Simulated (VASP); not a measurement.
Method: AM05 GGA, VASP's PBE PAW potentials (set 64) (plane waves; VASP 6.6.1).

The input files of a VASP run:

POSCAR:
```
SrTe
4.7470970
  0.0000000000   0.7071068515   0.7071068515
  0.7071068515   0.0000000000   0.7071068515
  0.7071068515   0.7071068515   0.0000000000
Sr Te
1 1
Direct
  1.0000000000   1.0000000000   1.0000000000
  0.5000000000   0.5000000000   0.5000000000
```

INCAR:
```
SYSTEM = SrTe
PREC = Accurate
ENCUT = 520
EDIFF = 1E-7
NELM = 100
ALGO = Normal
LREAL = .FALSE.
LASPH = .TRUE.
ISMEAR = 0
SIGMA = 0.05
GGA = AM
LMAXMIX = 4
LWAVE = .FALSE.
LCHARG = .FALSE.
ISIF = 2
```

### KPOINTS
```
Automatic
0
G
7 7 7
```

POTCAR, in this order: Sr_sv Te (PBE.64 set). Program: vasp_std.

The resulting files:

**OSZICAR**
```
       N       E                     dE             d eps       ncg     rms          rms(c)
DAV:   1     0.745759570569E+02    0.74576E+02   -0.70743E+03   480   0.115E+03
DAV:   2    -0.380365179629E+01   -0.78380E+02   -0.73866E+02   588   0.207E+02
DAV:   3    -0.822935720195E+01   -0.44257E+01   -0.44019E+01   696   0.450E+01
DAV:   4    -0.841129869774E+01   -0.18194E+00   -0.18179E+00   752   0.818E+00
DAV:   5    -0.841319192774E+01   -0.18932E-02   -0.18931E-02   652   0.879E-01    0.154E+01
DAV:   6    -0.830959767365E+01    0.10359E+00   -0.20161E-01   588   0.266E+00    0.916E+00
DAV:   7    -0.831471294967E+01   -0.51153E-02   -0.22512E-01   660   0.323E+00    0.918E-01
DAV:   8    -0.831510364912E+01   -0.39070E-03   -0.26799E-02   596   0.838E-01    0.266E-01
DAV:   9    -0.831549747379E+01   -0.39382E-03   -0.92856E-04   624   0.241E-01    0.826E-02
DAV:  10    -0.831580698414E+01   -0.30951E-03   -0.26963E-04   584   0.110E-01    0.208E-02
DAV:  11    -0.831585084030E+01   -0.43856E-04   -0.54759E-05   596   0.479E-02    0.266E-02
DAV:  12    -0.831585335222E+01   -0.25119E-05   -0.51061E-06   628   0.134E-02    0.221E-03
DAV:  13    -0.831585349903E+01   -0.14682E-06   -0.32475E-07   600   0.361E-03    0.202E-03
DAV:  14    -0.831585351766E+01   -0.18629E-07   -0.14752E-07   572   0.244E-03
   1 F= -.83158535E+01 E0= -.83158535E+01  d E =-.761994E-15
```

### OUTCAR
```
------------------------ aborting loop because EDIFF is reached ----------------------------------------
  FORCE on cell =-STRESS in cart. coord.  units (eV):
  Direction    XX          YY          ZZ          XY          YZ          ZX
  --------------------------------------------------------------------------------------
  Total       -0.4327867     -0.4327867     -0.4327867      0.0000000      0.0000000      0.0000000
  in kB       -9.1667426     -9.1667426     -9.1667426      0.0000000      0.0000000      0.0000000
  external PRESSURE =      -9.1667426 kB  Pullay stress =       0.0000000 kB
  volume of cell :       75.64
      direct lattice vectors                 reciprocal lattice vectors
     0.000000000  3.356704813  3.356704813    -0.148955606  0.148955606  0.148955606
     3.356704813  0.000000000  3.356704813     0.148955606 -0.148955606  0.148955606
     3.356704813  3.356704813  0.000000000     0.148955606  0.148955606 -0.148955606
 POSITION                                       TOTAL-FORCE (eV/Angst)
 -----------------------------------------------------------------------------------
      0.00000      0.00000      0.00000         0.000000      0.000000      0.000000
      3.35670      3.35670      3.35670         0.000000      0.000000     -0.000000
 -----------------------------------------------------------------------------------
    total drift:                                0.000000      0.000000      0.000000
  FREE ENERGIE OF THE ION-ELECTRON SYSTEM (eV)
  ---------------------------------------------------
  free  energy   TOTEN  =        -8.3158535177 eV

  energy  without entropy=       -8.3158535177  energy(sigma->0) =       -8.31585352
```
(Selected blocks of OUTCAR.)

The compound is SrTe in the rock salt structure. This cell is one point of a volume scan, at 1.03 of the reference volume.
